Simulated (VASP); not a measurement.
# SiTe2 (Fm-3m) in VASP: notebook

SiTe2 is run at these levels: r2SCAN, HSE06, PBE; tasks: single point.

Everything below comes from runs of VASP 6.6.1. Logs are shortened: lines on timing, memory, paths and dates and some standing lists are left out, and cuts for length are marked.

## 1. The cell of the first run

It takes space group Fm-3m (No. 225, cubic). Conventional cell: a = 6.934 Å, b = 6.934 Å, c = 6.934 Å, α = 90.00°, β = 90.00°, γ = 90.00°. Si (site symmetry m-3m) has 8 Te at 3.00 Å within 4.0 Å. Within 4.0 Å of Te (site symmetry -43m) lie 4 Si at 3.00 Å and 6 Te at 3.47 Å.

## 2. Single point, r2SCAN

File POSCAR:

```
SiTe2
1.0
    0.0000000000      3.4670962145      3.4670962145
    3.4670962145      0.0000000000      3.4670962145
    3.4670962145      3.4670962145      0.0000000000
Si Te
1 2
Direct
    0.0000000000      0.0000000000      0.0000000000
    0.2500000000      0.2500000000      0.2500000000
    0.7500000000      0.7500000000      0.7500000000
```

File INCAR.step1:

```
SYSTEM = SiTe2
PREC = Accurate
ENCUT = 550
ISMEAR = -1
SIGMA = 0.02
LREAL = .False.
LASPH = .True.
NELM = 120
NBANDS = 15
GGA = PE
ALGO = Normal
EDIFF = 1E-5
LWAVE = .True.
LCHARG = .False.
GGA_COMPAT = .False.
```

File INCAR.step2:

```
SYSTEM = SiTe2
PREC = Accurate
ENCUT = 550
EDIFF = 1E-6
ISMEAR = -1
SIGMA = 0.02
LREAL = .False.
LASPH = .True.
NELM = 120
ALGO = Normal
ISIF = 2
LWAVE = .False.
LCHARG = .True.
METAGGA = R2SCAN
LMIXTAU = .True.
LELF = .True.
LVHAR = .True.
NBANDS = 15
ISTART = 1
GGA_COMPAT = .False.
```

File KPOINTS:

```
regular mesh
0
Gamma
  4 4 4
  0 0 0
```

Potentials or basis: VASP PAW PBE potentials, release 64 (Si, Te).

Launch:

```
$ cat potpaw_PBE.64/Si/POTCAR potpaw_PBE.64/Te/POTCAR > POTCAR
$ cp INCAR.step1 INCAR
$ mpirun -np 1 vasp_std > vasp.out
$ cp INCAR.step2 INCAR
$ mpirun -np 1 vasp_std > vasp.out
```

OUTCAR:

```text
SYSTEM = SiTe2
   PREC = Accurate
   ENCUT = 550
   EDIFF = 1E-6
   ISMEAR = -1
   LREAL = .False.
   LASPH = .True.
   NELM = 120
   ISIF = 2
   METAGGA = R2SCAN
   ISTART = 1

 ion  position               nearest neighbor table
   1  0.000  0.000  0.000-   2 3.00   3 3.00   3 3.00   3 3.00   3 3.00   2 3.00   2 3.00   2 3.00

   2  0.250  0.250  0.250-   1 3.00   1 3.00   1 3.00   1 3.00   3 3.47   3 3.47   3 3.47   3 3.47
                             3 3.47   3 3.47
   3  0.750  0.750  0.750-   1 3.00   1 3.00   1 3.00   1 3.00   2 3.47   2 3.47   2 3.47   2 3.47
                             2 3.47   2 3.47

  LATTYP: Found a face centered cubic cell.
 ALAT       =     6.9341924290

  Lattice vectors:

 A1 = (   0.0000000000,   3.4670962145,   3.4670962145)
 A2 = (   3.4670962145,   0.0000000000,   3.4670962145)
 A3 = (   3.4670962145,   3.4670962145,   0.0000000000)

Analysis of symmetry for initial positions (statically):
=====================================================================
 Subroutine PRICEL returns:
 Original cell was already a primitive cell.

 Routine SETGRP: Setting up the symmetry group for a
 face centered cubic supercell.

 Subroutine GETGRP returns: Found 48 space group operations
 (whereof 48 operations were pure point group operations)
 out of a pool of 48 trial point group operations.

The static configuration has the point symmetry O_h .

Analysis of symmetry for dynamics (positions and initial velocities):
=====================================================================
 Subroutine PRICEL returns:
 Original cell was already a primitive cell.

 Routine SETGRP: Setting up the symmetry group for a
 face centered cubic supercell.

 Subroutine GETGRP returns: Found 48 space group operations
 (whereof 48 operations were pure point group operations)
 out of a pool of 48 trial point group operations.

The dynamic configuration has the point symmetry O_h .

 Subroutine INISYM returns: Found 48 space group operations
 (whereof 48 operations are pure point group operations),
 and found     1 'primitive' translations

----------------------------------------------------------------------------------------

                                     Primitive cell

  volume of cell :      83.3542

  direct lattice vectors                    reciprocal lattice vectors
     0.000000000  3.467096215  3.467096215    -0.144212900  0.144212900  0.144212900
[... 80 lines left out ...]
   TEBEG  =    0.0;   TEEND  =   0.0 temperature during run
   PSTRESS=    0.0 pullay stress
   NELECT =      16.0000    total number of electrons
   NUPDOWN=      -1.0000    fix difference up-down
   EMIN   =  10.00;   EMAX   =-10.00  energy-range for DOS
   EFERMI =   0.00;   METHOD = LEGACY
   ISMEAR =    -1;   SIGMA  =   0.02  broadening in eV -4-tet -1-fermi 0-gaus
   EFERMI_NEDOS =   21; number of points for ismear=-14 and -15
   IALGO  =     38    algorithm
   IMIX   =      4    mixing-type and parameters
     AMIX     =   0.40;   BMIX     =  1.00
     AMIX_MAG =   1.60;   BMIX_MAG =  1.00
  volume/ion in A,a.u.               =      27.78       187.50
  Fermi-wavevector in a.u.,A,eV,Ry     =   0.944363  1.784587 12.133966  0.891821
  Thomas-Fermi vector in A             =   2.072160
   LORBIT       =      0    0 simple, 1 ext, 2 COOP (PROOUT), +10 PAW based schemes
   METAGGA = R2SCAN    functional components
   LHFCALC =     F    Hartree Fock is set to
   AEXX    =    0.0000 exact exchange contribution
   IVDW    =     0    specifies the selected vdW correction
   LEPSILON=     F    determine dielectric tensor
   LRPA    =     F    only Hartree local field effects (RPA)
 non-spin polarized calculation
  energy-cutoff  :      550.00
  volume of cell :       83.35
 maximum number of plane-waves:      2468
 NGX is ok and might be reduce to    40
   NGX = 19   NGY = 19   NGZ = 19

 number of electron      16.0000001 magnetization

 Free energy of the ion-electron system (eV)
  ---------------------------------------------------
  ext. energy  EPLUGINS =         0.00000000
  ---------------------------------------------------
  free energy    TOTEN  =       -57.88684440 eV

  energy without entropy =      -57.87826202  energy(sigma->0) =      -57.88255321

 E-fermi :   6.6671     XC(G=0):  -9.9821

 val. band max:        6.2440586272   @ k =  -0.2500   0.2500   0.0000
 cond. band min:       6.6928055632   @ k =   0.2500   0.0000   0.0000
 fundamental gap:      0.4487469360
 Fermi energy:         6.6670738043

 k-point     1 :       0.0000    0.0000    0.0000
  band No.  band energies     occupation
      1      -7.5680      2.00000
      2      -3.1333      2.00000
      3       2.0257      2.00000
      4       2.9331      2.00000
      5       2.9331      2.00000
      6       2.9331      2.00000
      7       4.4608      2.00000
      8       4.4608      2.00000
      9       4.4608      2.00000
     10       8.1196      0.00000
     11       8.1196      0.00000
     12       8.1196      0.00000
     13      11.0625      0.00000
     14      11.0625      0.00000
[... 113 lines left out ...]
      2      -5.2786      2.00000
      3      -2.3576      2.00000
      4       0.5947      2.00000
      5       3.3749      2.00000
      6       3.3749      2.00000
      7       5.3536      2.00000
      8       7.4869      0.00000
      9       7.9516      0.00000
     10       8.2536      0.00000
     11      10.1422      0.00000
     12      10.1422      0.00000
     13      13.7412      0.00000
     14      14.1033      0.00000
     15      14.6510      0.00000

------------------------ aborting loop because EDIFF is reached ----------------------------------------

  FORCE on cell =-STRESS in cart. coord.  units (eV):
  Direction    XX          YY          ZZ          XY          YZ          ZX
  --------------------------------------------------------------------------------------
  -------------------------------------------------------------------------------------
  Total        0.0914150      0.0914150      0.0914150      0.0000000      0.0000000     -0.0000000
  in kB        1.7571154      1.7571154      1.7571154      0.0000000      0.0000000     -0.0000000
  external PRESSURE =       1.7571154 kB  Pullay stress =       0.0000000 kB

 VOLUME and BASIS-vectors are now :
 -----------------------------------------------------------------------------
  energy-cutoff  :      550.00
  volume of cell :       83.35
      direct lattice vectors                 reciprocal lattice vectors
     0.000000000  3.467096215  3.467096215    -0.144212900  0.144212900  0.144212900
     3.467096215  0.000000000  3.467096215     0.144212900 -0.144212900  0.144212900
     3.467096215  3.467096215  0.000000000     0.144212900  0.144212900 -0.144212900

 POSITION                                       TOTAL-FORCE (eV/Angst)
 -----------------------------------------------------------------------------------
      0.00000      0.00000      0.00000        -0.000000     -0.000000     -0.000000
      1.73355      1.73355      1.73355        -0.000000     -0.000000      0.000000
      5.20064      5.20064      5.20064         0.000000      0.000000     -0.000000
 -----------------------------------------------------------------------------------
    total drift:                               -0.000000     -0.000000      0.000000

  FREE ENERGIE OF THE ION-ELECTRON SYSTEM (eV)
  ---------------------------------------------------
  free  energy   TOTEN  =       -57.8868443983 eV

  energy  without entropy=      -57.8782620248  energy(sigma->0) =      -57.88255321
```

OUTCAR.step1:

```text
SYSTEM = SiTe2
   PREC = Accurate
   ENCUT = 550
   ISMEAR = -1
   LREAL = .False.
   LASPH = .True.
[... 352 lines left out ...]
      0.00000      0.00000      0.00000         0.000000      0.000000     -0.000000
      1.73355      1.73355      1.73355        -0.000000     -0.000000     -0.000000
      5.20064      5.20064      5.20064         0.000000      0.000000      0.000000
 -----------------------------------------------------------------------------------
    total drift:                               -0.000000     -0.000000      0.000000

  FREE ENERGIE OF THE ION-ELECTRON SYSTEM (eV)
  ---------------------------------------------------
  free  energy   TOTEN  =       -10.3975388910 eV

  energy  without entropy=      -10.3894781065  energy(sigma->0) =      -10.39350850
```

It took 53 s on 1 thread of Intel Xeon 8481C, shared host; peak memory 0.25 GiB.

Results:

```
Free energy            : -57.8868 eV
Pressure               : 0.2 GPa
Band gap on the k mesh : zero (bands 8 and 9 overlap by 3.03 eV)
```

Caveat: the k points lie up to 0.39 Å⁻¹ apart, too coarse for converged energies and pressures of a metal; the structure was generated, so it needn't be the stable form of SiTe2; the PAW data sets were made with another functional, which shifts forces and pressure a little; spin-orbit coupling is left out, which moves the levels of the heavy elements.

## 3. Single point, HSE06

POSCAR is that of step 2.

File INCAR.step1:

```
SYSTEM = SiTe2
PREC = Accurate
ENCUT = 400
EDIFF = 1E-5
ISMEAR = -1
SIGMA = 0.02
LREAL = .FALSE.
LASPH = .TRUE.
NELM = 120
ALGO = Normal
ISIF = 2
LWAVE = .TRUE.
GGA = PE
NBANDS = 15
GGA_COMPAT = .FALSE.
```

File INCAR.step2:

```
SYSTEM = SiTe2
PREC = Accurate
ENCUT = 400
EDIFF = 1E-6
ISMEAR = -1
SIGMA = 0.02
LREAL = .FALSE.
LASPH = .TRUE.
NELM = 120
ALGO = Normal
ISIF = 2
LWAVE = .FALSE.
LCHARG = .TRUE.
GGA = PE
LHFCALC = .TRUE.
HFSCREEN = 0.2079
PRECFOCK = Normal
LELF = .TRUE.
LVHAR = .TRUE.
ISTART = 1
NBANDS = 15
GGA_COMPAT = .FALSE.
```

File KPOINTS:

```
regular mesh
0
G
  4 4 4
  0 0 0
```

Potentials or basis: VASP PAW PBE potentials, release 64 (Si, Te).

Launch:

```
$ cat potpaw_PBE.64/Si/POTCAR potpaw_PBE.64/Te/POTCAR > POTCAR
$ cp INCAR.step1 INCAR
$ mpirun -np 1 vasp_std > vasp.out
$ cp INCAR.step2 INCAR
$ mpirun -np 1 vasp_std > vasp.out
```

OUTCAR:

```text
SYSTEM = SiTe2
   PREC = Accurate
   ENCUT = 400
   EDIFF = 1E-6
   ISMEAR = -1
   LREAL = .FALSE.
   LASPH = .TRUE.
   NELM = 120
   ISIF = 2
   GGA = PE
   LHFCALC = .TRUE.
   HFSCREEN = 0.2079
   PRECFOCK = Normal
   ISTART = 1

 ion  position               nearest neighbor table
   1  0.000  0.000  0.000-   2 3.00   3 3.00   3 3.00   3 3.00   3 3.00   2 3.00   2 3.00   2 3.00

   2  0.250  0.250  0.250-   1 3.00   1 3.00   1 3.00   1 3.00   3 3.47   3 3.47   3 3.47   3 3.47
                             3 3.47   3 3.47
   3  0.750  0.750  0.750-   1 3.00   1 3.00   1 3.00   1 3.00   2 3.47   2 3.47   2 3.47   2 3.47
                             2 3.47   2 3.47

  LATTYP: Found a face centered cubic cell.
 ALAT       =     6.9341924290

  Lattice vectors:

 A1 = (   0.0000000000,   3.4670962145,   3.4670962145)
 A2 = (   3.4670962145,   0.0000000000,   3.4670962145)
 A3 = (   3.4670962145,   3.4670962145,   0.0000000000)

Analysis of symmetry for initial positions (statically):
=====================================================================
 Subroutine PRICEL returns:
 Original cell was already a primitive cell.

 Routine SETGRP: Setting up the symmetry group for a
 face centered cubic supercell.

 Subroutine GETGRP returns: Found 48 space group operations
 (whereof 48 operations were pure point group operations)
 out of a pool of 48 trial point group operations.

The static configuration has the point symmetry O_h .

Analysis of symmetry for dynamics (positions and initial velocities):
=====================================================================
 Subroutine PRICEL returns:
 Original cell was already a primitive cell.

 Routine SETGRP: Setting up the symmetry group for a
 face centered cubic supercell.

 Subroutine GETGRP returns: Found 48 space group operations
 (whereof 48 operations were pure point group operations)
 out of a pool of 48 trial point group operations.

The dynamic configuration has the point symmetry O_h .

 Subroutine INISYM returns: Found 48 space group operations
 (whereof 48 operations are pure point group operations),
[... 118 lines left out ...]
   LEPSILON=     F    determine dielectric tensor
   LRPA    =     F    only Hartree local field effects (RPA)
 non-spin polarized calculation
  energy-cutoff  :      400.00
  volume of cell :       83.35
 maximum number of plane-waves:      1540
  NGX = 24; NGY = 24; NGZ = 24

 number of electron      16.0000000 magnetization

 Free energy of the ion-electron system (eV)
  ---------------------------------------------------
  ext. energy  EPLUGINS =         0.00000000
  ---------------------------------------------------
  free energy    TOTEN  =       -12.52860866 eV

  energy without entropy =      -12.52471119  energy(sigma->0) =      -12.52665993

 E-fermi :   6.5702     XC(G=0):  -7.9150

 val. band max:        6.5615371229   @ k =   0.2500   0.0000   0.0000
 cond. band min:       6.6725644845   @ k =   0.5000   0.2500   0.0000
 fundamental gap:      0.1110273616
 Fermi energy:         6.5702407668

 k-point     1 :       0.0000    0.0000    0.0000
  band No.  band energies     occupation
      1      -8.5435      2.00000
      2      -3.8944      2.00000
      3       1.4046      2.00000
      4       2.5787      2.00000
      5       2.5787      2.00000
      6       2.5787      2.00000
      7       4.2485      2.00000
      8       4.2485      2.00000
      9       4.2485      2.00000
     10       8.2139      0.00000
     11       8.2139      0.00000
     12       8.2139      0.00000
     13      11.0636      0.00000
     14      11.0636      0.00000
[... 113 lines left out ...]
      2      -6.1428      2.00000
      3      -3.1514      2.00000
      4       0.0313      2.00000
      5       3.0386      2.00000
      6       3.0386      2.00000
      7       5.0616      2.00000
      8       7.5100      0.00000
      9       8.0646      0.00000
     10       8.3182      0.00000
     11      10.3427      0.00000
     12      10.3427      0.00000
     13      13.9211      0.00000
     14      14.1106      0.00000
     15      14.6742      0.00000

------------------------ aborting loop because EDIFF is reached ----------------------------------------

  FORCE on cell =-STRESS in cart. coord.  units (eV):
  Direction    XX          YY          ZZ          XY          YZ          ZX
  --------------------------------------------------------------------------------------
  -------------------------------------------------------------------------------------
  Total       -0.8281298     -0.8281298     -0.8281298      0.0000000     -0.0000000      0.0000000
  in kB      -15.9177374    -15.9177374    -15.9177374      0.0000000     -0.0000000      0.0000000
  external PRESSURE =     -15.9177374 kB  Pullay stress =       0.0000000 kB

 VOLUME and BASIS-vectors are now :
 -----------------------------------------------------------------------------
  energy-cutoff  :      400.00
  volume of cell :       83.35
      direct lattice vectors                 reciprocal lattice vectors
     0.000000000  3.467096215  3.467096215    -0.144212900  0.144212900  0.144212900
     3.467096215  0.000000000  3.467096215     0.144212900 -0.144212900  0.144212900
     3.467096215  3.467096215  0.000000000     0.144212900  0.144212900 -0.144212900

 POSITION                                       TOTAL-FORCE (eV/Angst)
 -----------------------------------------------------------------------------------
      0.00000      0.00000      0.00000        -0.000000      0.000000      0.000000
      1.73355      1.73355      1.73355        -0.000000      0.000000     -0.000000
      5.20064      5.20064      5.20064         0.000000     -0.000000      0.000000
 -----------------------------------------------------------------------------------
    total drift:                                0.000001      0.000002      0.000002

  FREE ENERGIE OF THE ION-ELECTRON SYSTEM (eV)
  ---------------------------------------------------
  free  energy   TOTEN  =       -12.5286086638 eV

  energy  without entropy=      -12.5247111866  energy(sigma->0) =      -12.52665993
```

OSZICAR.step1:

```text
N       E                     dE             d eps       ncg     rms          rms(c)
DAV:   1     0.425355003836E+02    0.42536E+02   -0.47380E+03   240   0.673E+02
DAV:   2    -0.778801261576E+01   -0.50324E+02   -0.46852E+02   324   0.114E+02
DAV:   3    -0.103855911965E+02   -0.25976E+01   -0.25829E+01   268   0.277E+01
DAV:   4    -0.104338789862E+02   -0.48288E-01   -0.48286E-01   350   0.430E+00
DAV:   5    -0.104342462217E+02   -0.36724E-03   -0.36724E-03   296   0.335E-01    0.858E+00
DAV:   6    -0.104017784522E+02    0.32468E-01   -0.31957E-02   275   0.105E+00    0.531E+00
DAV:   7    -0.103977509017E+02    0.40276E-02   -0.19674E-02   282   0.773E-01    0.759E-01
DAV:   8    -0.103972315951E+02    0.51931E-03   -0.20892E-03   282   0.289E-01    0.216E-01
DAV:   9    -0.103972740516E+02   -0.42457E-04   -0.26700E-04   296   0.917E-02    0.957E-02
DAV:  10    -0.103972737369E+02    0.31475E-06   -0.65690E-06   225   0.170E-02
   1 F= -.10397274E+02 E0= -.10393244E+02  d E =-.806045E-02
```

Wall time 9 min (1 thread of Intel Xeon (Emerald Rapids), shared host); peak memory 0.28 GiB.

What came out:

| Item | Value |
| --- | --- |
| Free energy | -12.5286 eV |
| Pressure | -1.6 GPa |
| Band gap on the k mesh | zero (bands 8 and 9 overlap by 3.26 eV) |

Levels at points of the mesh, in eV from the Fermi level:
| k point | band 6 | band 7 | band 8 | band 9 | band 10 | band 11 |
| --- | --- | --- | --- | --- | --- | --- |
| (0.00, 0.00, 0.00) | -3.99 | -2.32 | -2.32 | -2.32 | 1.64 | 1.64 |
| (0.50, 0.00, 0.00) | -3.15 | -2.94 | -2.94 | 0.81 | 3.29 | 3.29 |
| (0.50, 0.50, 0.00) | -2.83 | 0.59 | 0.59 | 1.98 | 2.13 | 4.06 |

Caveat: the k points lie up to 0.39 Å⁻¹ apart, too coarse for converged energies and pressures of a metal; the structure was generated, so it needn't be the stable form of SiTe2; the PAW data sets were made with another functional, which shifts forces and pressure a little; spin-orbit coupling is left out, which moves the levels of the heavy elements.

## 4. Single point, PBE

File INCAR:

```
SYSTEM = SiTe2
  ALGO = Normal
  EDIFF = 1E-6
  ENCUT = 500
  GGA = PE
  GGA_COMPAT = .FALSE.
  ISIF = 2
  ISMEAR = 1
  LASPH = .TRUE.
  LCHARG = .FALSE.
  LREAL = .FALSE.
  LWAVE = .FALSE.
  NBANDS = 15
  NELM = 120
  PREC = Accurate
  SIGMA = 0.001
```

File KPOINTS:

```
k-points
0
G
  4 4 4
  0 0 0
```

POSCAR is that of step 3.

Launch:

```
$ cat potpaw_PBE.64/Si/POTCAR potpaw_PBE.64/Te/POTCAR > POTCAR
$ mpirun -np 1 vasp_std > vasp.out
```

Run time: 8 s. Hardware: 1 thread of Intel Xeon 8481C, shared host; peak memory 0.2 GiB.

The run converged. Its results:

* Free energy: -10.3915 eV
* Pressure: 0.3 GPa
* Band gap on the k mesh: zero (bands 8 and 9 overlap by 2.87 eV)

Levels at points of the mesh, in eV from the Fermi level:
```
           k point  band 6  band 7  band 8  band 9  band 10  band 11
(0.00, 0.00, 0.00)   -3.52   -2.07   -2.07   -2.07     1.31     1.31
(0.50, 0.00, 0.00)   -2.87   -2.60   -2.60    0.72     2.78     2.78
(0.50, 0.50, 0.00)   -2.51    0.51    0.51    1.65     1.74     3.48
```

Caveat: the k points lie up to 0.39 Å⁻¹ apart, too coarse for converged energies and pressures of a metal; the structure was generated, so it needn't be the stable form of SiTe2; spin-orbit coupling is left out, which moves the levels of the heavy elements.

## 5. The runs side by side

| level | cutoff (eV) | smearing | grid for exact exchange (PRECFOCK) | share of exact exchange | screening parameter | gap on the mesh (eV) | pressure (GPa) |
| --- | --- | --- | --- | --- | --- | --- | --- |
| r2SCAN | 550 | fermi-dirac 0.02 eV | - | - | - | none | 0.2 |
| HSE06 | 400 | fermi-dirac 0.02 eV | Normal | 0.25 | 0.2079 1/Å | none | -1.6 |
| PBE | 500 | methfessel-paxton 0.001 eV | - | - | - | none | 0.3 |

Alike in all rows: task single point; potentials or basis VASP PAW PBE potentials, release 64 (Si, Te); no spin polarisation; cell as given; k mesh 4 × 4 × 4.

Caveats: all runs use coarse meshes; the structure was generated, so it needn't be the stable form of SiTe2; spin-orbit coupling is left out, which moves the levels of the heavy elements; the PAW data sets were made with another functional, which shifts forces and pressure a little (at least some runs).

Total energies depend on the potentials used, so only differences within one code and one set of settings carry meaning.

The gap in the log of VASP goes by the Fermi energy; the results here count the filled bands.